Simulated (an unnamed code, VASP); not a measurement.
**GaS in two plane-wave programs**

Aim: how closely do two programs agree when they are given the same cell, functional and k mesh?

Calculated with the unnamed code; plane waves, with VASP 6.6.1 beside it; G0W0 gap at PBE.

In doubt: GW ran without a cut-off Coulomb interaction for the vacuum, so the values of those runs are not to be relied on.

## Step 1: Set-up

The cell holds 4 atoms: 2 Ga and 2 S. Cell: a = 3.477 Å, b = 3.477 Å, c = 12.000 Å, α = 90.0°, β = 90.0°, γ = 120.0°. Vacuum lies along c.

## Step 2: VASP: G0W0 gap, PBE

Quasiparticle shifts depend on high empty states and on the cores, so they are the hardest test of two PAW sets.

Lines of VASP's logs that name or quote its potential files are left out.

The run reads the wave functions of an earlier VASP run, which isn't shown here.

Input file INCAR:

```
SYSTEM = GaS
PREC = Accurate
ENCUT = 430
ISMEAR = 0
SIGMA = 0.01
LREAL = .FALSE.
GGA = PE
NBANDS = 248
ALGO = EVGW0
NELMGW = 1
ENCUTGW = 90
NOMEGA = 48
PRECFOCK = Fast
NBANDSGW = 32
LWAVE = .FALSE.
LCHARG = .FALSE.
```

Input file POSCAR:

```
GaS
1.0
    3.4771060000      0.0000000000      0.0000000000
   -1.7385530000      3.0112621277      0.0000000000
    0.0000000000      0.0000000000     12.0000000000
Ga S
2 2
Direct
    0.3333333333      0.6666666667      0.6026872956
    0.3333333333      0.6666666667      0.3973127043
    0.6666666667      0.3333333333      0.6988557852
    0.6666666667      0.3333333333      0.3011442148
```

Input file KPOINTS:

```
Automatic mesh
0
Gamma
9 9 1
0 0 0
```

Potentials, in the order of the species: Ga_d_GW and S_GW (PBE family, release 64).

The run is started by

```
$ mpirun -np 8 vasp_std
```

Numbers of over 12 decimals in the logs are rounded to 6 here.

Log:

```text
[banner, memory and clock lines left out]
running    8 mpi-ranks, on    1 nodes
 distrk:  each k-point on    8 cores,    1 groups
 distr:  one band on    1 cores,    8 groups

 POSCAR found type information on POSCAR GaS
 POSCAR found :  2 types and       4 ions
|                                                                             |
|           W    W    AA    RRRRR   N    N  II  N    N   GGGG   !!!           |
|           W    W   A  A   R    R  NN   N  II  NN   N  G    G  !!!           |
|           W    W  A    A  R    R  N N  N  II  N N  N  G       !!!           |
|           W WW W  AAAAAA  RRRRR   N  N N  II  N  N N  G  GGG   !            |
|           WW  WW  A    A  R   R   N   NN  II  N   NN  G    G                |
|           W    W  A    A  R    R  N    N  II  N    N   GGGG   !!!           |
|                                                                             |
|     For optimal performance we recommend to set                             |
|       NCORE = 2 up to number-of-cores-per-socket                            |
|     NCORE specifies how many cores store one orbital (NPAR=cpu/NCORE).      |
|     This setting can greatly improve the performance of VASP for DFT.       |
|     The default, NCORE=1 might be grossly inefficient on modern             |
|     multi-core architectures or massively parallel machines. Do your        |
|     Unfortunately you need to use the default for GW and RPA                |
|     calculations (for HF NCORE is supported but not extensively tested      |
|     yet).                                                                   |
|                                                                             |

|                                                                             |
|           W    W    AA    RRRRR   N    N  II  N    N   GGGG   !!!           |
|           W    W   A  A   R    R  NN   N  II  NN   N  G    G  !!!           |
|           W    W  A    A  R    R  N N  N  II  N N  N  G       !!!           |
|           W WW W  AAAAAA  RRRRR   N  N N  II  N  N N  G  GGG   !            |
|           WW  WW  A    A  R   R   N   NN  II  N   NN  G    G                |
|           W    W  A    A  R    R  N    N  II  N    N   GGGG   !!!           |
|                                                                             |
|     The default for ENCUTGWSOFT is different in this version of VASP.       |
|     please manually set ENCUTGWSOFT =90 in the INCAR file.                  |
|                                                                             |

 LDA part: xc-table for (Slater+PW92), standard interpolation
 found WAVECAR, reading the header
 POSCAR, INCAR and KPOINTS ok, starting setup
 FFT: planning ... GRIDC
 FFT: planning ... GRID_SOFT
 FFT: planning ... GRID
 reading WAVECAR
 the WAVECAR file was read successfully
 initial charge from wavefunction

 The Fermi energy was updated, please check that it is located mid-gap
 values below the HOMO (VB) or above the LUMO (CB) will cause erroneous energies
 E-fermi :   1.2847

 calculate exact exchange contribution
 the WAVEDER file was read successfully
energies w=
    0.000    0.000    0.530    0.000    1.059    0.000    1.583    0.000
    2.101    0.000    2.612    0.000    3.114    0.000    3.608    0.000
    4.092    0.000    4.567    0.000    5.034    0.000    5.493    0.000
    5.946    0.000    6.393    0.000    6.836    0.000    7.277    0.000
    7.717    0.000    8.158    0.000    8.601    0.000    9.050    0.000
    9.506    0.000    9.971    0.000   10.449    0.000   10.943    0.000
   11.455    0.000   11.990    0.000   12.552    0.000   13.147    0.000
   13.780    0.000   14.461    0.000   15.197    0.000   15.999    0.000
   16.882    0.000   17.862    0.000   18.963    0.000   20.212    0.000
   21.648    0.000   23.321    0.000   25.302    0.000   27.690    0.000
   30.630    0.000   34.343    0.000   39.184    0.000   45.755    0.000
   55.171    0.000   69.759    0.000   95.301    0.000  151.269    0.000
 responsefunction array rank=     256
 LDA part: xc-table for (Slater+PW92), standard interpolation

 allocating   6 responsefunctions rank=   256
 shmem allocating  48 responsefunctions rank=   256
 response function shared by NCSHMEM nodes    1
 Doing            6  frequencies on each core in blocks of           48
NQ=   1    0.0000    0.0000    0.0000,
|.........|.........|.........|.........|.........|.........|.........|.........
 performed        895000 updates of chi_q(r,r)
 total number of BLAS operations        458.47 Gflops
NQ=   2    0.1111   -0.0000    0.0000,
|.........|.........|.........|.........|.........|.........|.........|.........
 performed       2456000 updates of chi_q(r,r)
 total number of BLAS operations       1258.30 Gflops
NQ=   3    0.2222    0.0000    0.0000,
|.........|.........|.........|.........|.........|.........|.........|.........
 performed       4017000 updates of chi_q(r,r)
 total number of BLAS operations       2008.35 Gflops
NQ=   4    0.3333   -0.0000    0.0000,
|.........|.........|.........|.........|.........|.........|.........|.........
 performed       5578000 updates of chi_q(r,r)
 total number of BLAS operations       2716.15 Gflops
NQ=   5    0.4444    0.0000    0.0000,
|.........|.........|.........|.........|.........|.........|.........|.........
 performed       7139000 updates of chi_q(r,r)
 total number of BLAS operations       3435.90 Gflops
NQ=   6    0.1111    0.1111    0.0000,
|.........|.........|.........|.........|.........|.........|.........|.........
 performed       8843000 updates of chi_q(r,r)
 total number of BLAS operations       4267.96 Gflops
NQ=   7    0.2222    0.1111    0.0000,
|.........|.........|.........|.........|.........|.........|.........|.........
 performed      10833000 updates of chi_q(r,r)
 total number of BLAS operations       5177.55 Gflops
NQ=   8    0.3333    0.1111    0.0000,
|.........|.........|.........|.........|.........|.........|.........|.........
 performed      12823000 updates of chi_q(r,r)
 total number of BLAS operations       6117.85 Gflops
NQ=   9    0.4444    0.1111    0.0000,
|.........|.........|.........|.........|.........|.........|.........|.........
 performed      14527000 updates of chi_q(r,r)
 total number of BLAS operations       6929.82 Gflops
NQ=  10    0.2222    0.2222    0.0000,
|.........|.........|.........|.........|.........|.........|.........|.........
 performed      16231000 updates of chi_q(r,r)
 total number of BLAS operations       7721.95 Gflops
NQ=  11    0.3333    0.2222    0.0000,
|.........|.........|.........|.........|.........|.........|.........|.........
 performed      18221000 updates of chi_q(r,r)
 total number of BLAS operations       8654.52 Gflops
NQ=  12    0.3333    0.3333    0.0000,
|.........|.........|.........|.........|.........|.........|.........|.........
 performed      19290000 updates of chi_q(r,r)
 total number of BLAS operations       9211.10 Gflops
 resolving degeneracies of screened two electron integrals

 calculate QP shifts <psi_nk| G(iteration)W_0 |psi_nk>: iteration 1
 entering main loop
```

Parts of OUTCAR (step 2):

```text
ion  position               nearest neighbor table
   1  0.333  0.667  0.603-   3 2.32   3 2.32   3 2.32   2 2.46
   2  0.333  0.667  0.397-   4 2.32   4 2.32   4 2.32   1 2.46
   3  0.667  0.333  0.699-   1 2.32   1 2.32   1 2.32
   4  0.667  0.333  0.301-   2 2.32   2 2.32   2 2.32

  LATTYP: Found a hexagonal cell.
 ALAT       =     3.4771060000
 C/A-ratio  =     3.4511458667

 Subroutine GETGRP returns: Found 12 space group operations
 (whereof 12 operations were pure point group operations)

The static configuration has the point symmetry D_3h.

 Found     12 irreducible k-points:

   k-points           NKPTS =     12   k-points in BZ     NKDIM =     81   number of bands    NBANDS=    248

   dimension x,y,z NGX =    24 NGY =   24 NGZ =   84
   dimension x,y,z NGXF=    48 NGYF=   48 NGZF=  168

   ENCUT  =  430.0 eV  31.60 Ry    5.62 a.u.   5.88  5.88 20.29*2*pi/ulx,y,z

   NELECT =      38.0000    total number of electrons

  energy-cutoff  :      430.00
  volume of cell :      125.65
      direct lattice vectors                 reciprocal lattice vectors
     3.477106000  0.000000000  0.000000000     0.287595489  0.166043333  0.000000000
    -1.738553000  3.011262128  0.000000000     0.000000000  0.332086666  0.000000000
     0.000000000  0.000000000 12.000000000     0.000000000  0.000000000  0.083333333

 k-points in reciprocal lattice and weights: Automatic mesh
   0.00000000  0.00000000  0.00000000       0.012
   0.11111111 -0.00000000  0.00000000       0.074
   0.22222222  0.00000000  0.00000000       0.074
   0.33333333 -0.00000000  0.00000000       0.074
   0.44444444  0.00000000  0.00000000       0.074
   0.11111111  0.11111111  0.00000000       0.074
   0.22222222  0.11111111  0.00000000       0.148
   0.33333333  0.11111111  0.00000000       0.148
   0.44444444  0.11111111  0.00000000       0.074
   0.22222222  0.22222222  0.00000000       0.074
   0.33333333  0.22222222  0.00000000       0.148
   0.33333333  0.33333333  0.00000000       0.025

 E-fermi :   1.2847

 QP shifts <psi_nk| G(iteration)W_0 |psi_nk>: iteration 1
 for sc-GW calculations column KS-energies equals QP-energies in previous step
 and V_xc(KS)=  KS-energies - (<T + V_ion + V_H > + <T+V_H+V_ion>^1  + <V_x>^1)
 k-point   1 :       0.0000    0.0000    0.0000
  band No.  KS-energies  QP-energies   sigma(KS)   V_xc(KS)     V^pw_x(r,r')   Z            occupation Imag(sigma)
    ...
     16      -0.3259      -0.9537     -14.6426     -13.8191     -16.4044       0.7623       2.0000       0.0582
     17      -0.2537      -1.0376     -12.6409     -11.6097     -14.2012       0.7602       2.0000       0.0556
     18      -0.2461      -0.8604     -14.7206     -13.9144     -16.4717       0.7620       2.0000       0.0577
     19      -0.2461      -0.8604     -14.7206     -13.9144     -16.4717       0.7620       2.0000       0.0577
     20       3.2872       4.0784     -10.4547     -11.4537      -6.9965       0.7920       0.0000      -0.0511
     21       4.4576       5.2088     -10.1096     -11.0563      -6.3308       0.7934       0.0000      -0.0615
     22       5.7127       5.7653      -3.3032      -3.3640      -1.2180       0.8637       0.0000      -0.0467
     23       6.0359       6.7706     -10.0279     -10.9815      -5.7796       0.7703       0.0000      -0.0955
    ...

 k-point   2 :       0.1111   -0.0000    0.0000
  band No.  KS-energies  QP-energies   sigma(KS)   V_xc(KS)     V^pw_x(r,r')   Z            occupation Imag(sigma)
    ...
     16      -1.1042      -1.7831     -14.2058     -13.3058     -16.1329       0.7542       2.0000       0.0662
     17      -0.5391      -1.1859     -14.5100     -13.6591     -16.3118       0.7601       2.0000       0.0595
     18      -0.4385      -1.0732     -14.6215     -13.7876     -16.4202       0.7611       2.0000       0.0591
     19      -0.1543      -0.9233     -12.7870     -11.7797     -14.3112       0.7635       2.0000       0.0537
     20       3.8321       4.6659     -10.7864     -11.8571      -7.2504       0.7788       0.0000      -0.0553
     21       4.8827       5.6252     -10.0152     -10.9606      -6.1636       0.7854       0.0000      -0.0701
     22       5.5264       6.0413      -8.0675      -8.7101      -4.6293       0.8012       0.0000      -0.0707
     23       6.0360       6.3113      -5.4372      -5.7684      -2.6137       0.8313       0.0000      -0.0659
    ...

 k-point   3 :       0.2222    0.0000    0.0000
  band No.  KS-energies  QP-energies   sigma(KS)   V_xc(KS)     V^pw_x(r,r')   Z            occupation Imag(sigma)
    ...
     16      -2.2440      -3.0553     -13.4241     -12.3136     -15.8569       0.7305       2.0000       0.0941
     17      -1.0069      -1.6927     -14.2654     -13.3587     -16.1730       0.7564       2.0000       0.0635
     18      -0.8659      -1.5405     -14.4350     -13.5443     -16.3484       0.7574       2.0000       0.0627
     19      -0.1002      -0.8467     -13.0004     -12.0248     -14.4702       0.7651       2.0000       0.0523
     20       3.8137       4.3732      -9.3286     -10.0341      -5.7370       0.7930       0.0000      -0.0635
     21       4.1188       5.0180     -10.9269     -12.0863      -7.2441       0.7755       0.0000      -0.0616
     22       5.7982       6.4131      -9.5540     -10.3485      -5.5085       0.7740       0.0000      -0.0901
     23       5.9903       6.4811      -7.6607      -8.2724      -4.1910       0.8024       0.0000      -0.0777
    ...

 k-point   4 :       0.3333   -0.0000    0.0000
  band No.  KS-energies  QP-energies   sigma(KS)   V_xc(KS)     V^pw_x(r,r')   Z            occupation Imag(sigma)
    ...
     16      -2.2033      -2.9970     -13.2451     -12.1513     -15.7049       0.7257       2.0000       0.0968
     17      -1.4541      -2.1714     -14.0687     -13.1153     -16.0883       0.7524       2.0000       0.0684
     18      -1.2791      -1.9848     -14.2837     -13.3448     -16.3096       0.7516       2.0000       0.0669
     19      -0.3778      -1.1141     -13.0095     -12.0457     -14.4572       0.7639       2.0000       0.0532
     20       2.9679       3.4243      -9.3693      -9.9429      -6.0463       0.7958       0.0000      -0.0560
     21       3.6080       4.4736     -10.6280     -11.7330      -7.0897       0.7833       0.0000      -0.0571
     22       5.2061       5.7640      -9.4997     -10.2143      -5.5783       0.7807       0.0000      -0.0796
     23       5.4690       6.0508      -9.2743     -10.0153      -5.4225       0.7851       0.0000      -0.0799
    ...

[... 4 further parts left out ...]
```

[end of part 1 of 2]

[Lines on the potential files, build, host, timing and source positions are cut from VASP's logs without a mark.]

[Logs are printed without paths, hosts, clocks, repeated set-up lines and the standing remarks that a program may print on its own settings, such as how far it seeks lower states.]

[Hosts, paths, dates, database ids (printed as entryN), source tags and the programs' standing remarks are cut or masked in the printed files.]
